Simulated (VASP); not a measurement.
All values below come from optB86b-vdW, VASP's PBE PAW potentials (set 64) (plane waves; VASP).

The input files of a VASP run:

KPOINTS:
```
k-points along high-symmetry lines
10
Line-mode
Reciprocal
  0.000000   0.000000   0.000000 ! GAMMA
  0.500000  -0.000000   0.000000 ! M

  0.500000  -0.000000   0.000000 ! M
  0.333333   0.333333   0.000000 ! K

  0.333333   0.333333   0.000000 ! K
  0.000000   0.000000   0.000000 ! GAMMA

  0.000000   0.000000   0.000000 ! GAMMA
  0.000000   0.000000   0.500000 ! A

  0.000000   0.000000   0.500000 ! A
  0.500000  -0.000000   0.500000 ! L

  0.500000  -0.000000   0.500000 ! L
  0.333333   0.333333   0.500000 ! H

  0.333333   0.333333   0.500000 ! H
  0.000000   0.000000   0.500000 ! A

  0.500000  -0.000000   0.500000 ! L
  0.500000  -0.000000   0.000000 ! M

  0.333333   0.333333   0.500000 ! H
  0.333333   0.333333   0.000000 ! K
```

File POSCAR:
```
PbI2
4.563050
  0.5000000237  -0.8660254796   0.0000000000
  0.5000000237   0.8660254796   0.0000000000
  0.0000000000   0.0000000000   1.5418077936
Pb I
1 2
Cart
  0.0000000000   0.0000000000   0.0000000000
  0.5000000237   0.2886757372   0.4152306537
  0.5000000237  -0.2886757372   1.1265771399
```

### INCAR
```
# general
SYSTEM   = PbI2
PREC     = Accurate
ENCUT    = 520   # plane-wave cut-off (eV)
LREAL    = .False.
LASPH    = .True.   # aspherical one-centre terms
ICHARG   = 11   # fixed density

# electronic loop
EDIFF    = 1E-7   # SCF stop (eV)
NELM     = 100   # most electronic steps
ALGO     = Normal
LMAXMIX  = 4

# smearing
ISMEAR   = 0   # Gaussian
SIGMA    = 0.05   # width (eV)

# functional
GGA      = MK
LUSE_VDW = .True.
AGGAC    = 0.0
PARAM1   = 0.1234
PARAM2   = 1.0

# output
LWAVE    = .False.
LCHARG   = .False.
LORBIT   = 11   # lm-projected
```

POTCAR, in this order: Pb_d I (PBE.64 set). Program: vasp_std. Read from the step before: CHGCAR.

The run wrote:

### OUTCAR
```
 ion  position               nearest neighbor table
   1  0.000  0.000  0.000-   2 3.25   3 3.25   3 3.25   2 3.25   3 3.25   2 3.25
   2  0.333  0.667  0.269-   1 3.25   1 3.25   1 3.25
   3  0.667  0.333  0.731-   1 3.25   1 3.25   1 3.25
  LATTYP: Found a hexagonal cell.
 ALAT       =     4.5630503537
 C/A-ratio  =     1.5418076741
 Subroutine PRICEL returns:
 Original cell was already a primitive cell.
 Subroutine GETGRP returns: Found 12 space group operations
The static configuration has the point symmetry D_3d.
The dynamic configuration has the point symmetry D_3d.
 Subroutine INISYM returns: Found 12 space group operations
   k-points           NKPTS =     90   k-points in BZ     NKDIM =     90   number of bands    NBANDS=     18
   number of dos      NEDOS =    301   number of ions     NIONS =      3
   total plane-waves  NPLWV =  69984
   dimension x,y,z NGX =    36 NGY =   36 NGZ =   54
   dimension x,y,z NGXF=    72 NGYF=   72 NGZF=  108
   ions per type =               1   2
   PREC   = accura    normal or accurate (medium, high low for compatibility)
   ISTART =      0    job   : 0-new  1-cont  2-samecut
   ICHARG =     11    charge: 1-file 2-atom 10-const
   ISPIN  =      1    spin polarized calculation?
   LNONCOLLINEAR =      F non collinear calculations
   LSORBIT =      F    spin-orbit coupling
   INIWAV =      1    electr: 0-lowe 1-rand  2-diag
   ENCUT  =  520.0 eV  38.22 Ry    6.18 a.u.   8.48  8.48 13.08*2*pi/ulx,y,z
   NELM   =    100;   NELMIN=  2; NELMDL= -5     # of ELM steps
   EDIFF  = 0.1E-06   stopping-criterion for ELM
   LREAL  =      F    real-space projection
   NLSPLINE    = F    spline interpolate recip. space projectors
   LMAXMIX     =    4 max onsite mixed and CHGCAR
   VOSKOWN=      0    Vosko Wilk Nusair interpolation
   EDIFFG = 0.1E-05   stopping-criterion for IOM
   NSW    =      0    number of steps for IOM
   NBLOCK =      1;   KBLOCK =      1    inner block; outer block
   IBRION =     -1    ionic relax: 0-MD 1-quasi-New 2-CG
   NFREE  =      0    steps in history (QN), initial steepest desc. (CG)
   ISIF   =      2    stress and relaxation
   ISYM   =      2    0-nonsym 1-usesym 2-fastsym
   TEIN   =    0.0    initial temperature
   TEBEG  =    0.0;   TEEND  =   0.0 temperature during run
   SMASS  =  -3.00    Nose mass-parameter (am)
   PSTRESS=    0.0 pullay stress
   NELECT =      28.0000    total number of electrons
   EFERMI =   0.00;   METHOD = LEGACY
   ISMEAR =     0;   SIGMA  =   0.05  broadening in eV -4-tet -1-fermi 0-gaus
   IALGO  =     38    algorithm
   LDIAG  =      T    sub-space diagonalisation (order eigenvalues)
   IMIX   =      4    mixing-type and parameters
     AMIX     =   0.40;   BMIX     =  1.00
     AMIX_MAG =   1.60;   BMIX_MAG =  1.00
     AMIN     =   0.10
   GGA     = MK    functional components
   VOSKOWN =     0    Vosko Wilk Nusair interpolation
   LHFCALC =     F    Hartree Fock is set to
   LHFONE  =     F    Hartree Fock one center treatment
   AEXX    =    0.0000 exact exchange contribution
   LUSE_VDW   =     T    switch on vdW DFT
   IVDW    =     0    specifies the selected vdW correction
   LEPSILON=     F    determine dielectric tensor
   LRPA    =     F    only Hartree local field effects (RPA)
  energy-cutoff  :      520.00
  volume of cell :      126.86
      direct lattice vectors                 reciprocal lattice vectors
     2.281525108 -3.951717565  0.000000000     0.219151654 -0.126527261  0.000000000
     2.281525108  3.951717565  0.000000000     0.219151654  0.126527261  0.000000000
     0.000000000  0.000000000  7.035346052     0.000000000  0.000000000  0.142139419
 k-point     1 :   0.0000 0.0000 0.0000  plane waves:    3417
 k-point     2 :   0.0556 0.0000 0.0000  plane waves:    3445
 k-point     3 :   0.1111 0.0000 0.0000  plane waves:    3451
 k-point     4 :   0.1667 0.0000 0.0000  plane waves:    3427
 k-point     5 :   0.2222 0.0000 0.0000  plane waves:    3427
 k-point     6 :   0.2778 0.0000 0.0000  plane waves:    3431
 k-point     7 :   0.3333 0.0000 0.0000  plane waves:    3423
...
```

OSZICAR:
```
       N       E                     dE             d eps       ncg     rms          rms(c)
DAV:   1     0.239571620272E+03    0.23957E+03   -0.11986E+04  3248   0.137E+03
DAV:   2     0.207909782332E+02   -0.21878E+03   -0.21321E+03  3732   0.324E+02
DAV:   3    -0.432602572263E+00   -0.21224E+02   -0.20691E+02  4180   0.110E+02
DAV:   4    -0.119202014217E+01   -0.75942E+00   -0.75813E+00  4144   0.249E+01
DAV:   5    -0.120998297174E+01   -0.17963E-01   -0.17959E-01  4230   0.341E+00
DAV:   6    -0.121034403907E+01   -0.36107E-03   -0.36105E-03  4304   0.484E-01
DAV:   7    -0.121035091619E+01   -0.68771E-05   -0.68771E-05  4228   0.646E-02
DAV:   8    -0.121035100555E+01   -0.89361E-07   -0.89358E-07  4228   0.802E-03
   1 F= -.12103510E+01 E0= -.12103510E+01  d E =-.661146E-12
```

### OUTCAR
```
 val. band max:        2.5031508511   @ k =   0.0000   0.0000   0.5000

 cond. band min:       4.6701838371   @ k =   0.0000   0.0000   0.5000



 k-point     1 :       0.0000    0.0000    0.0000
  band No.  band energies     occupation
      1     -13.6548      2.00000
      2     -13.6548      2.00000
      3     -13.6391      2.00000
      4     -13.6336      2.00000
      5     -13.6336      2.00000
      6      -9.6713      2.00000
      7      -8.9601      2.00000
      8      -4.5320      2.00000
      9       1.2907      2.00000
     10       1.5429      2.00000
     11       1.5429      2.00000
     12       1.6078      2.00000
     13       1.6078      2.00000
     14       1.7616      2.00000
     15       4.9564      0.00000
     16       5.7804      0.00000
     17       5.7804      0.00000
     18       8.8271      0.00000

 k-point     2 :       0.0556    0.0000    0.0000
  band No.  band energies     occupation
      1     -13.6557      2.00000
      2     -13.6543      2.00000
      3     -13.6387      2.00000
      4     -13.6340      2.00000
      5     -13.6335      2.00000
      6      -9.6575      2.00000
      7      -8.9536      2.00000
      8      -4.5385      2.00000
      9       1.0175      2.00000
     10       1.4312      2.00000
     11       1.4445      2.00000
     12       1.6886      2.00000
     13       1.7754      2.00000
     14       1.8655      2.00000
     15       5.0342      0.00000
     16       5.6980      0.00000
     17       5.8000      0.00000
     18       8.9797      0.00000

 k-point     3 :       0.1111    0.0000    0.0000
  band No.  band energies     occupation
      1     -13.6585      2.00000
      2     -13.6530      2.00000
      3     -13.6378      2.00000
      4     -13.6348      2.00000
      5     -13.6333      2.00000
      6      -9.6168      2.00000
      7      -8.9353      2.00000
      8      -4.5589      2.00000
      9       0.6517      2.00000
     10       1.1977      2.00000
...
```

The density is held fixed in this step, so its total energy and stress have no physical meaning. Unless said otherwise, spin-orbit coupling is left out, though it shifts the bands of the heavy elements here.

The compound is PbI2 in the 1T layered structure. It was relaxed first.
